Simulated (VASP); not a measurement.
Runs of VASP 6.6.1 on Sc2CS2. The cell holds a slab with vacuum, 5 atoms: a = 3.252 Å, b = 3.252 Å, c = 34.000 Å, α = 90.00°, β = 90.00°, γ = 120.00°. The cell was built by a generator and needn't be a form met in nature.

```csv
cell,k mesh,further INCAR settings,mesh quality,gap on the mesh (eV),largest force (eV/Å)
"P-3m1, 62.27 Å³/atom",6 × 6 × 1,ALGO = Fast; EDIFF = 1e-06; NBANDS = 27,coarse,none,(a)
"P-3m1, 62.27 Å³/atom",12 × 12 × 1,ALGO = Fast; EDIFF = 1e-06; NBANDS = 27,not flagged,none,0.36
"P-3m1, 75.58 Å³/atom",12 × 12 × 1,ALGO = Fast; EDIFF = 1e-06; NBANDS = 27,not flagged,none,0.03
"P-3m1, 75.58 Å³/atom",12 × 12 × 1,ALGO = Fast; EDIFF = 1e-07; NBANDS = 27,not flagged,none,0.03
```

Alike in all rows: task single point; level PBE+D3(BJ); potentials or basis VASP PAW PBE potentials, release 64 (Sc_sv, C, S); no spin polarisation; cutoff (eV) 520; smearing gaussian 0.1 eV.

Task: Fill in the values left out.

Result: (a) 0.39.

Caveats: some runs use coarse meshes.

A gap of «none» marks a metal or a gap under the smearing width.

Cost: 4 timed runs behind this (PBE+D3(BJ) single point; inputs of 5 atoms) needed 1.9 to 8.6 min of wall time each, on one MPI rank of Intel Xeon Platinum 8488C (Sapphire Rapids). Launch command: `mpirun -np 1 vasp_std > vasp.out`. The hosts were shared with other jobs.
